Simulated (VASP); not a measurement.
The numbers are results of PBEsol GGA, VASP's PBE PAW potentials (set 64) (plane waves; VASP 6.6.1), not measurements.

Input for VASP

**KPOINTS**
```
Automatic mesh
0
Gamma
9 9 6
0 0 0
```

**INCAR**
```
SYSTEM = MnSb
PREC = Accurate
ENCUT = 520
EDIFF = 1E-7
NELM = 100
ALGO = Normal
LREAL = .FALSE.
LASPH = .TRUE.
ISMEAR = 1
SIGMA = 0.1
GGA = PS
LMAXMIX = 4
ISPIN = 2
MAGMOM = 2.9 2.9 -0.1 -0.1
LORBIT = 10
LWAVE = .FALSE.
LCHARG = .FALSE.
ISIF = 4
IBRION = 2
NSW = 30
EDIFFG = -0.01
```

POSCAR:
```
MnSb
1
    2.0128871494    -3.4864228871     0.0000000000
    2.0128871494     3.4864228871     0.0000000000
    0.0000000000     0.0000000000     5.5005091270
Mn Sb
2 2
Direct
  0.0000000000   0.0000000000   0.5000000000
  0.0000000000   0.0000000000   0.0000000000
  0.3333330000   0.6666670000   0.2500000000
  0.6666670000   0.3333330000   0.7500000000
```

POTCAR, in this order: Mn_pv Sb (PBE.64 set). Program: vasp_std.

What VASP printed:

File OSZICAR:
```
       N       E                     dE             d eps       ncg     rms          rms(c)
DAV:   1     0.319208813694E+03    0.31921E+03   -0.19031E+04  5296   0.145E+03
DAV:   2    -0.127323090245E+02   -0.33194E+03   -0.32182E+03  4945   0.402E+02
DAV:   3    -0.302739722219E+02   -0.17542E+02   -0.16902E+02  5887   0.997E+01
DAV:   4    -0.306766845333E+02   -0.40271E+00   -0.40161E+00  5268   0.146E+01
DAV:   5    -0.306845765313E+02   -0.78920E-02   -0.78898E-02  5641   0.243E+00    0.161E+01
DAV:   6    -0.321506412567E+02   -0.14661E+01   -0.39369E+01  5167   0.619E+01    0.204E+01
DAV:   7    -0.284216310684E+02    0.37290E+01   -0.16261E+01  5037   0.433E+01    0.619E+00
DAV:   8    -0.284907903454E+02   -0.69159E-01   -0.84690E-01  4981   0.492E+00    0.267E+00
DAV:   9    -0.284758708195E+02    0.14920E-01   -0.20420E-01  5147   0.381E+00    0.127E+00
DAV:  10    -0.284817428854E+02   -0.58721E-02   -0.17605E-02  5233   0.934E-01    0.800E-01
DAV:  11    -0.284817558013E+02   -0.12916E-04   -0.17853E-03  5278   0.313E-01    0.468E-01
DAV:  12    -0.284816939723E+02    0.61829E-04   -0.10588E-03  5585   0.275E-01    0.195E-01
DAV:  13    -0.284817115297E+02   -0.17557E-04   -0.21988E-04  5163   0.125E-01    0.992E-02
DAV:  14    -0.284817141426E+02   -0.26128E-05   -0.18895E-05  5178   0.316E-02    0.485E-02
DAV:  15    -0.284817113879E+02    0.27547E-05   -0.55488E-06  5160   0.230E-02    0.164E-02
DAV:  16    -0.284817114345E+02   -0.46616E-07   -0.81208E-07  5484   0.690E-03
   1 F= -.28481711E+02 E0= -.28481825E+02  d E =-.284817E+02  mag=     6.1021
       N       E                     dE             d eps       ncg     rms          rms(c)
DAV:   1    -0.284818921503E+02   -0.18076E-03   -0.46478E-03  4910   0.527E-01    0.912E-02
DAV:   2    -0.284817839933E+02    0.10816E-03   -0.23781E-04  5515   0.151E-01    0.524E-02
DAV:   3    -0.284817606364E+02    0.23357E-04   -0.12258E-04  5211   0.123E-01    0.431E-02
DAV:   4    -0.284817445548E+02    0.16082E-04   -0.41834E-05  5372   0.612E-02    0.112E-02
DAV:   5    -0.284817450303E+02   -0.47554E-06   -0.24181E-06  4959   0.112E-02    0.460E-03
DAV:   6    -0.284817445023E+02    0.52801E-06   -0.23100E-07  3693   0.416E-03    0.207E-03
DAV:   7    -0.284817442476E+02    0.25469E-06   -0.54816E-08  2431   0.238E-03    0.854E-04
DAV:   8    -0.284817442135E+02    0.34112E-07   -0.12309E-08  2416   0.102E-03
   2 F= -.28481744E+02 E0= -.28481849E+02  d E =-.327790E-04  mag=     6.1023
```

OUTCAR:
```
------------------------ aborting loop because EDIFF is reached ----------------------------------------
  FORCE on cell =-STRESS in cart. coord.  units (eV):
  Direction    XX          YY          ZZ          XY          YZ          ZX
  --------------------------------------------------------------------------------------
  Total       -0.4752732     -0.4752732     -0.4371129      0.0000000     -0.0000000      0.0000000
  in kB       -9.8632842     -9.8632846     -9.0713479      0.0000000     -0.0000000      0.0000000
  external PRESSURE =      -9.5993056 kB  Pullay stress =       0.0000000 kB
  volume of cell :       77.20
      direct lattice vectors                 reciprocal lattice vectors
     2.012291526 -3.485391237  0.000000000     0.248472944 -0.143455918  0.000000000
     2.012291526  3.485391237  0.000000000     0.248472944  0.143455918  0.000000000
    -0.000000000  0.000000000  5.503765828    -0.000000000 -0.000000000  0.181693777
 POSITION                                       TOTAL-FORCE (eV/Angst)
 -----------------------------------------------------------------------------------
      2.01229      3.48539      2.75188         0.000000      0.000000      0.000000
      2.01229      3.48539      5.50377        -0.000000      0.000000      0.000000
      2.01229      1.16180      1.37594        -0.000000     -0.000000     -0.000000
      2.01229     -1.16180      4.12782         0.000000      0.000000      0.000000
 -----------------------------------------------------------------------------------
    total drift:                                0.000000      0.000000      0.000000
  FREE ENERGIE OF THE ION-ELECTRON SYSTEM (eV)
  ---------------------------------------------------
  free  energy   TOTEN  =       -28.4817442135 eV

  energy  without entropy=      -28.4820588138  energy(sigma->0) =      -28.48184908

 total charge

# of ion       s       p       d       tot
------------------------------------------
    1        0.297   6.255   5.110  11.662
    2        0.297   6.255   5.110  11.662
    3        1.128   1.307   0.056   2.492
    4        1.128   1.307   0.056   2.492
--------------------------------------------------
tot          2.849  15.125  10.333  28.307

 magnetization (x)

# of ion       s       p       d       tot
------------------------------------------
    1        0.030   0.029   3.004   3.063
    2        0.030   0.029   3.004   3.063
    3       -0.000  -0.115   0.007  -0.108
    4       -0.000  -0.115   0.007  -0.108
--------------------------------------------------
tot          0.060  -0.171   6.023   5.912

 reached required accuracy - stopping structural energy minimisation
```
(Selected blocks of OUTCAR.)

**CONTCAR**
```
MnSb
   1.00000000000000
     2.0122915264524419   -3.4853912369898650    0.0000000000000000
     2.0122915264524419    3.4853912369898650    0.0000000000000000
    -0.0000000000000000    0.0000000000000000    5.5037658278160402
  Mn              Sb
     2     2
Direct
     0.0000000000000000    1.0000000000000000    0.5000000000000000
     0.0000000000000000    1.0000000000000000    1.0000000000000000
     0.3333330000000032    0.6666669999999968    0.2500000000000000
     0.6666669999999968    0.3333330000000032    0.7500000000000000
```

The compound is MnSb in the NiAs type structure. This cell is one point of a volume scan, at 1.03 of the reference volume. Symmetry was kept, so distortions that lower it aren't found.
